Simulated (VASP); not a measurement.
All values below come from PBE GGA with spin-orbit coupling, VASP's PBE PAW potentials (set 64) (plane waves; VASP).

The input files of a VASP run:

### POSCAR
```
HgSe
1
   -0.0000000000     3.1346522987     3.1346522987
    3.1346522987    -0.0000000000     3.1346522987
    3.1346522987     3.1346522987    -0.0000000000
Hg Se
1 1
Direct
  1.0000000000   0.0000000000   0.0000000000
  0.2500000000   0.2500000000   0.2500000000
```

File KPOINTS:
```
Automatic mesh
0
Gamma
9 9 9
0 0 0
```

File KPOINTS_OPT:
```
k-points along high-symmetry lines
8
Line-mode
Reciprocal
  0.000000   0.000000   0.000000 ! GAMMA
 -0.500000  -0.500000   0.000000 ! X

 -0.500000  -0.500000   0.000000 ! X
 -0.375000  -0.375000   0.250000 ! U

 -0.375000  -0.000000   0.375000 ! K
  0.000000   0.000000   0.000000 ! GAMMA

  0.000000   0.000000   0.000000 ! GAMMA
  0.000000   0.000000   0.500000 ! L

  0.000000   0.000000   0.500000 ! L
 -0.500000  -0.250000   0.250000 ! W

 -0.500000  -0.250000   0.250000 ! W
 -0.500000  -0.500000   0.000000 ! X
```

INCAR:
```
! general
SYSTEM     = HgSe
PREC       = Accurate
ENCUT      = 400
LREAL      = F
LASPH      = T

! electronic loop
EDIFF      = 1E-6
NELM       = 100
ALGO       = Normal
LMAXMIX    = 6

! smearing
ISMEAR     = 0
SIGMA      = 0.05

! functional
GGA        = PE
GGA_COMPAT = F

! spin
MAGMOM     = 6*0
LSORBIT    = T

! output
LWAVE      = F
LCHARG     = F
```

POTCAR, in this order: Hg Se (PBE.64 set). Program: vasp_ncl.

What VASP printed:

OSZICAR:
```
       N       E                     dE             d eps       ncg     rms          rms(c)
DAV:   1     0.106690915876E+03    0.10669E+03   -0.71642E+03  2868   0.992E+02
DAV:   2     0.810940647014E+00   -0.10588E+03   -0.10193E+03  3230   0.268E+02
DAV:   3    -0.463834440127E+01   -0.54493E+01   -0.54094E+01  3304   0.604E+01
DAV:   4    -0.468418514320E+01   -0.45841E-01   -0.45779E-01  3200   0.538E+00
DAV:   5    -0.468446089226E+01   -0.27575E-03   -0.27573E-03  3192   0.415E-01    0.876E+00
DAV:   6    -0.438852622228E+01    0.29593E+00   -0.55724E-01  3756   0.119E+01    0.643E+00
DAV:   7    -0.438601319698E+01    0.25130E-02   -0.17995E-01  2970   0.326E+00    0.338E+00
DAV:   8    -0.438456361443E+01    0.14496E-02   -0.11451E-02  3156   0.142E+00    0.126E+00
DAV:   9    -0.438456852162E+01   -0.49072E-05   -0.12017E-03  3024   0.298E-01    0.127E-01
DAV:  10    -0.438455145200E+01    0.17070E-04   -0.75834E-04  3178   0.421E-01    0.425E-02
DAV:  11    -0.438456555872E+01   -0.14107E-04   -0.71673E-05  2996   0.117E-01    0.274E-02
DAV:  12    -0.438457622753E+01   -0.10669E-04   -0.23555E-05  3000   0.555E-02    0.168E-02
DAV:  13    -0.438457482455E+01    0.14030E-05   -0.61063E-06  2952   0.266E-02    0.667E-03
DAV:  14    -0.438457491724E+01   -0.92691E-07   -0.68623E-07  2262   0.665E-03
   1 F= -.43845749E+01 E0= -.43845266E+01  d E =-.965637E-04  mag=     0.0000    -0.0000     0.0000
       N       E                     dE             ncg
```

**OUTCAR**
```
------------------------ aborting loop because EDIFF is reached ----------------------------------------
  FORCE on cell =-STRESS in cart. coord.  units (eV):
  Direction    XX          YY          ZZ          XY          YZ          ZX
  --------------------------------------------------------------------------------------
  Total       -0.1297316     -0.1297316     -0.1297316      0.0000000     -0.0000000     -0.0000000
  in kB       -3.3741032     -3.3741032     -3.3741032      0.0000000     -0.0000000     -0.0000000
  external PRESSURE =      -3.3741032 kB  Pullay stress =       0.0000000 kB
  volume of cell :       61.60
      direct lattice vectors                 reciprocal lattice vectors
     0.000000000  3.134652299  3.134652299    -0.159507324  0.159507324  0.159507324
     3.134652299  0.000000000  3.134652299     0.159507324 -0.159507324  0.159507324
     3.134652299  3.134652299  0.000000000     0.159507324  0.159507324 -0.159507324
  FREE ENERGIE OF THE ION-ELECTRON SYSTEM (eV)
  ---------------------------------------------------
  free  energy   TOTEN  =        -4.3845749172 eV

  energy  without entropy=       -4.3844783535  energy(sigma->0) =       -4.38452664

 Ion:    1  E_soc:     -0.5513922

 Ion:    2  E_soc:     -0.0481666
```
(Selected blocks of OUTCAR.)

The compound is HgSe in the zinc blende structure. It was relaxed first, which changed the volume by +10 %.
